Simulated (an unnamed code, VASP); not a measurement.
**HfS2: VASP beside the unnamed code**

Aim: how closely do two programs agree when they are given the same cell, functional and k mesh? Of the first pair: The structure shown is the start of the unnamed-code relaxation below; VASP solves that cell, so the two are compared at the walk's first step.

Main program and level: unnamed code; plane waves, with VASP 6.6.1 beside it; PBE.

## 1. The structure

The cell holds 3 atoms: 1 Hf and 2 S. Cell: a = 3.590 Å, b = 3.590 Å, c = 29.504 Å, α = 90.0°, β = 90.0°, γ = 120.0°. Vacuum lies along c. The height across the vacuum is the one that the program set for its solve, not the one typed.

## 2. The unnamed code: relaxation, PBE

The unnamed code runs on its PAW soft_1 files.

The two programs are compared at the cell with which this relaxation starts, whose forces are those of its first step.

File input.yaml:

```yaml
crystal:
  lattice:
    - [3.59, 0.0, 0.0]
    - [-1.795, 3.10903, 0.0]
    - [0.0, 0.0, 20.0]
  atoms:
    - { symbol: Hf, position: [0.0, 0.0, 0.5] }
    - { symbol: S, position: [0.333333, 0.666667, 0.5713] }
    - { symbol: S, position: [0.666667, 0.333333, 0.4287] }
  periodic: [true, true, false]
kpoints:
  mp_grid: { grid: [9, 9, 1] }
hamiltonian:
  xc: pbe
  pseudopotentials: { kind: paw, paw: { folder: soft_1 } }
scf:
  occupations: { method: gaussian, width: 0.02 }
output:
  forces: true
  stress: true
  eigenvalues: true
relax:
  adjacent_minimum: "off"
  f_tol: 0.005
  max_steps: 80
  cell: { stress_2d_tol: 0.02 }
```

Command:

```sh
$ dft run input.yaml --threads 4 --pin off --max-ram 16384MiB --backend cpu --events-out ev --progress --plain --runs-dir out
```

Numbers of over 12 decimals in the logs are rounded to 6 here.

What it wrote:

```text
Warning: crystal.periodic: the lattice vector that does not repeat stood 0.000° off the slab's normal, 20.000 Å along it as the deck builds it. The run solves the slab on a vector along the normal, 29.504 Å long, with every atom where it was (on the deck's vector they left 17.15 Å outside them, and the widest stretch free of ions among them is 1.43 Å). A fractional position that the run reports is one of the run's ce [...]
Warning: the atoms were moved onto the symmetric positions of the space group found under crystal.symmetry.tolerance 1.0e-5 (fractional; no operation is sought that the atoms, as they stand in a round, miss by more than twice it, and no atom is moved by as much as it), and the run uses the moved positions. Before a round's move an operation carried an atom to 3.59e-6 Å from where it should land, the largest such dist [...]
[...]
Crystal: 3 atoms, lattice volume = 341.600 Å³
Basis set: ecut = 420 eV, 6567 PW (Γ), exchange–correlation on 48×48×400 points (8 copies of the dense FFT grid, shifted against one another)
iter 1 solved again at ethr=2.45e-5 eV; its pass at ethr=3.10e-3 eV (dr2=9.30e-3 eV) is discarded
SCF iter   1: F=—  HF=-17531.049714 eV  |F-HF|=—  |Δ(HF+E_count)|=         —  Δρ=1.03e-3  dr2=9.98e-3  ethr=2.45e-5  ⟨swp⟩=3.2  Hψ=2345  notcnv=0
preconditioner: auto → none  [insulator: Δε(μ)=1.310 eV  Ē_g=11.672 eV  σ=0.020 eV  W_gap=1.00  n_scr=16 (ndim 8)  ℏωp=11.0 eV  f_vac=0.783  D(μ)=0.00/eV (n_scr^D=0)  ε∞_Penn≈1.9]
SCF iter   2: F=—  HF=-17531.049633 eV  |F-HF|=—  |Δ(HF+E_count)|=   8.09e-5  Δρ=8.81e-4  dr2=1.03e-2  ethr=2.45e-5  ⟨swp⟩=4.6  Hψ=728  notcnv=0
SCF iter   3: F=—  HF=-17531.047477 eV  |F-HF|=—  |Δ(HF+E_count)|=   2.16e-3  Δρ=3.18e-4  dr2=3.23e-4  ethr=2.45e-5  ⟨swp⟩=3.6  Hψ=476  notcnv=0
SCF iter   4: F=—  HF=-17531.047441 eV  |F-HF|=—  |Δ(HF+E_count)|=   3.60e-5  Δρ=8.15e-5  dr2=1.94e-5  ethr=8.49e-7  ⟨swp⟩=3.8  Hψ=660  notcnv=0
SCF iter   5: F=—  HF=-17531.047375 eV  |F-HF|=—  |Δ(HF+E_count)|=   6.64e-5  Δρ=2.72e-5  dr2=1.42e-6  ethr=5.10e-8  ⟨swp⟩=3.2  Hψ=594  notcnv=0
SCF iter   6: F=-17531.047375 eV  HF=-17531.047375 eV  |F-HF|=1.33e-7  |Δ(HF+E_count)|=   1.36e-7  Δρ=8.64e-6  dr2=1.25e-7  ethr=7.89e-10  ⟨swp⟩=12.2  Hψ=1935  notcnv=0
SCF 3 converged in 6 iterations: F = -17531.047375 eV  dr2 = 1.25e-7
relax step   3: F+E_penalty+E_count = -17531.04737458 eV  Δ(F+E_penalty+E_count) = -1.744e-2 eV  max|allowed force component| = 8.662e-3 eV/Å  Δτ_max = 0.0458 Å  P = -0.139 N/m  Ω = 341.600 Å³  energy of the carried Pulay correction = -5.513e-4 eV  fix = [c, alpha, beta]  reactions: c -0.000 N/m  (6 SCF iters, dr2 threshold 3.00e-7 eV, accepted)
[...]
relax step   4: F+E_penalty+E_count = -17531.04752023 eV  Δ(F+E_penalty+E_count) = -1.456e-4 eV  max|allowed force component| = 6.319e-4 eV/Å  Δτ_max = 0.0011 Å  P = -0.017 N/m  Ω = 340.853 Å³  energy of the carried Pulay correction = -5.184e-4 eV  fix = [c, alpha, beta]  reactions: c -0.000 N/m  (5 SCF iters, dr2 threshold 2.91e-8 eV, accepted)
[...]
relax step   5: F+E_penalty+E_count = -17531.04804751 eV  Δ(F+E_penalty+E_count) = -5.273e-4 eV  max|allowed force component| = 1.124e-3 eV/Å  Δτ_max = 0.0000 Å  P = -0.015 N/m  Ω = 340.853 Å³  fix = [c, alpha, beta]  reactions: c -0.000 N/m  stress off target by 1.50e-2 N/m on what of the cell is left free  SCF on the basis re-selected at this cell (its energy is not comparable with the rows above)  (8 SCF iters)
basis re-selected at this cell: Δ(F+E_penalty+E_count) = -5.273e-4 eV, ΔP = +0.002 N/m vs the last step (what re-selecting the basis moved, of the pressure what is left beyond the Pulay correction that the steps carried, after the strain that the cell walked since its last selection, with what the two solves' SCF thresholds leave and, on support functions, any second-order correction that the steps lacked; it is no measure of the basis error at this ecutwfc). The dense FFT grid was sized anew with the basis: this SCF ran on 25×25×200 points, the steps before it on 24×24×200, so part of this shift can come from that change (see relax.cell in the input reference). [rest of the remark cut]
SCF converged after 8 iterations
Free energy (F): -17531.048048 eV
Harris-Foulkes:  -17531.048048 eV  (|F-HF|=4.15e-10)
Internal energy: -17531.048048 eV  (E = F + TS)
E sigma→0 (E₀):  -17531.048048 eV
Fermi energy:    -5.742610 eV
--- Per-component energies (eV) ---
  E_band       = -791.698419
  E_kinetic    = 614.905126
  E_local      = -78710.691551  (includes V_loc(G=0)·N_el)
  E_nonlocal   = 129.907630
  E_hartree    = 38835.723798
  E_xc         = -443.413700
  E_vxc        = -418.881186  (∫ρ·V_xc dr)
  E_paw        = -8914.583983  (= ΣΔE_a)
  E_vpaw       = -78.386265  (= ΣTr[D̂ρ^β])
  E_aug_tail   = 0.000080  (compensation charges beyond the density's cutoff)
  E_ewald      = 30957.104552
  E_smearing   = -0.000000  (= −TS)
  E_closure    = 0.000000  (closes the sum)
  Σ components = -17531.048048   (vs F -17531.048048, Δ=0.00e0)
--- Forces (eV/Å), atoms counted from 1 ---
  atom   1  Hf     0.00000000     0.00000000     0.00000000
  atom   2  S      0.00000000    -0.00000000    -0.00112396
  atom   3  S      0.00000000     0.00000000     0.00112396
  max |Σ_I F_I| component: 2.17e-19 eV/Å
--- 2D stress c σ (N/m, compression-positive) ---
       -0.015008       0.000000      -0.000000
       -0.000000      -0.015008      -0.000000
       -0.000000      -0.000000      -0.000000
  P = ½ c Tr σ = -0.0150 N/m
--- Band table (eV; the first three rows and the last of 12) ---
  k-point 0: bands = ["-68.3896", "-37.0299", "-36.9225", "-36.9225", "-19.1764", "-18.4776", "-18.3242", "-18.3020", "-18.3020", "-18.2965", "-18.2965", "-18.2830", "-17.6182", "-10.3955", "-9.0045", "-9.0045", "-7.2325", "-6.4062", "-6.4062", "-4.3335", "-4.3335", "-3.5885", "-1.0937"]
  k-point 1: bands = ["-68.3889", "-37.0258", "-36.9440", "-36.9274", "-19.0475", "-18.4657", "-18.3230", "-18.3006", "-18.2986", "-18.2967", "-18.2922", "-18.2856", "-17.6390", "-10.2444", "-9.2711", "-8.9325", "-7.2160", "-6.9804", "-6.7219", "-4.3321", "-3.9302", "-3.3200", "-1.3227"]
  k-point 2: bands = ["-68.3872", "-37.0157", "-36.9973", "-36.9395", "-18.7297", "-18.4324", "-18.3201", "-18.3017", "-18.2985", "-18.2963", "-18.2914", "-18.2445", "-17.6902", "-9.9368", "-9.5979", "-8.7861", "-8.5031", "-7.1994", "-6.8467", "-4.6212", "-3.2362", "-2.8333", "-1.4908"]
  k-point 11: bands = ["-68.3830", "-37.0469", "-37.0469", "-36.9903", "-18.3751", "-18.3751", "-18.3135", "-18.3073", "-18.3041", "-18.3041", "-18.2862", "-17.6677", "-17.6677", "-10.0916", "-9.7740", "-9.7740", "-8.2144", "-8.2144", "-8.1462", "-3.6243", "-2.7810", "-2.7810", "-0.5028"]
--- Relaxed structure (4 steps of the walk, 4 accepted, 1 SCFs on fresh bases) ---
  F+E_penalty+E_count = -17531.04804751 eV   max|allowed force component| = 1.124e-3 eV/Å   (the final SCF, on the basis selected at the relaxed cell)
  cell:  # Å, volume = 340.8534 Å³
    - [3.652398, 0.0, 0]
    - [-1.826199, 3.163069, 0]
    - [0, 0, 29.504]
  atoms:
    - { symbol: Hf, position: [0, 0, 0.338937] }
    - { symbol: S, position: [0.333333, 0.666667, 0.387955] }
    - { symbol: S, position: [0.666667, 0.333333, 0.289919] }
```

It took 7.9 s on 4 threads of Arm Neoverse V2, shared host; peak memory 0.66 GiB.

## 3. VASP: single point, PBE, start cell, pair 1

The same cell, functional, mesh and smearing now go to VASP, with its own data sets.

Lines of VASP's logs that name or quote its potential files are left out.

File INCAR:

```
SYSTEM = HfS2
PREC = Accurate
ENCUT = 400
EDIFF = 1E-06
NELM = 120
ISMEAR = 0
SIGMA = 0.02
LREAL = .FALSE.
ALGO = Normal
GGA = PE
NBANDS = 17
LASPH = .TRUE.
LORBIT = 11
LWAVE = .FALSE.
LCHARG = .FALSE.
ISIF = 2
LDIPOL = .TRUE.
IDIPOL = 3
DIPOL = 0.5 0.5 0.339
LVHAR = .TRUE.
GGA_COMPAT = .FALSE.
EFERMI = MIDGAP
NELMDL = -8
KPAR = 2
```

File POSCAR:

```
HfS2
1.0
    3.5899990000      0.0000000000      0.0000000000
   -1.7950000000      3.1090310000      0.0000000000
    0.0000000000      0.0000000000     29.5040000000
Hf S
1 2
Direct
    0.0000000000      0.0000000000      0.3389370933
    0.3333333333      0.6666666667      0.3872695228
    0.6666666667      0.3333333333      0.2906046638
```

File KPOINTS:

```
Automatic mesh
0
Gamma
9 9 1
0 0 0
```

Potentials, in the order of the species: Hf_pv and S (PBE family, release 64).

Command:

```sh
$ mpirun -np 2 vasp_std
```

What it wrote:

```text
[banner, memory and clock lines left out]
running    2 mpi-ranks, on    1 nodes
 distrk:  each k-point on    1 cores,    2 groups
 distr:  one band on    1 cores,    1 groups

 POSCAR found type information on POSCAR HfS
 POSCAR found :  2 types and       3 ions
 LDA part: xc-table for (Slater+PW92), standard interpolation
 POSCAR, INCAR and KPOINTS ok, starting setup
 FFT: planning ... GRIDC
 FFT: planning ... GRID_SOFT
 FFT: planning ... GRID
 WAVECAR not read
 entering main loop
       N       E                     dE             d eps       ncg     rms          rms(c)
DAV:   1     0.106033342624E+03    0.10603E+03   -0.83841E+03   504   0.750E+02
DAV:   2    -0.107529680963E+02   -0.11679E+03   -0.11427E+03   543   0.165E+02
DAV:   3    -0.244348347814E+02   -0.13682E+02   -0.13633E+02   546   0.563E+01
DAV:   4    -0.246492469984E+02   -0.21441E+00   -0.21398E+00   581   0.886E+00
DAV:   5    -0.246549105942E+02   -0.56636E-02   -0.56589E-02   592   0.138E+00
DAV:   6    -0.246551658704E+02   -0.25528E-03   -0.25518E-03   584   0.291E-01
DAV:   7    -0.246551778725E+02   -0.12002E-04   -0.12001E-04   616   0.595E-02
DAV:   8    -0.246551784645E+02   -0.59198E-06   -0.59207E-06   560   0.129E-02    0.527E+01
DAV:   9    -0.229978971886E+02    0.16573E+01   -0.47625E+00   471   0.104E+01    0.384E+01
DAV:  10    -0.230225904837E+02   -0.24693E-01   -0.24623E+00   536   0.884E+00    0.796E+00
DAV:  11    -0.228845010149E+02    0.13809E+00   -0.61640E-01   492   0.438E+00    0.256E+00
DAV:  12    -0.228830994304E+02    0.14016E-02   -0.46231E-02   596   0.129E+00    0.709E-01
DAV:  13    -0.228827250890E+02    0.37434E-03   -0.50335E-03   543   0.366E-01    0.454E-01
DAV:  14    -0.228823320711E+02    0.39302E-03   -0.67888E-04   596   0.139E-01    0.105E-01
[...]
DAV:  18    -0.228827561817E+02   -0.10635E-03   -0.12080E-05   555   0.134E-02    0.176E-02
DAV:  19    -0.228828195800E+02   -0.63398E-04   -0.37807E-06   519   0.647E-03    0.178E-02
DAV:  20    -0.228828740845E+02   -0.54504E-04   -0.16966E-06   491   0.462E-03    0.240E-03
DAV:  21    -0.228828995854E+02   -0.25501E-04   -0.10959E-06   473   0.368E-03    0.644E-03
DAV:  22    -0.228829175503E+02   -0.17965E-04   -0.65154E-07   410   0.245E-03    0.185E-03
DAV:  23    -0.228829213284E+02   -0.37781E-05   -0.70046E-08   494   0.923E-04    0.146E-03
DAV:  24    -0.228829288500E+02   -0.75216E-05   -0.33808E-07   422   0.126E-03    0.717E-04
DAV:  25    -0.228829292708E+02   -0.42078E-06   -0.93256E-09   464   0.409E-04
   1 F= -.22882929E+02 E0= -.22882929E+02  d E =0.000000E+00
```

Hardware: 2 MPI ranks of Intel Xeon Platinum 8488C (Sapphire Rapids), shared host.

[end of part 1 of 2]

[Lines on the potential files, build, host, timing and source positions are cut from VASP's logs without a mark.]

[Logs are printed without paths, hosts, clocks, repeated set-up lines and the standing remarks that a program may print on its own settings, such as how far it seeks lower states.]

[Hosts, paths, dates, database ids (printed as entryN), source tags and the programs' standing remarks are cut or masked in the printed files.]

[VASP runs that did not converge can be left out without a line of their own.]
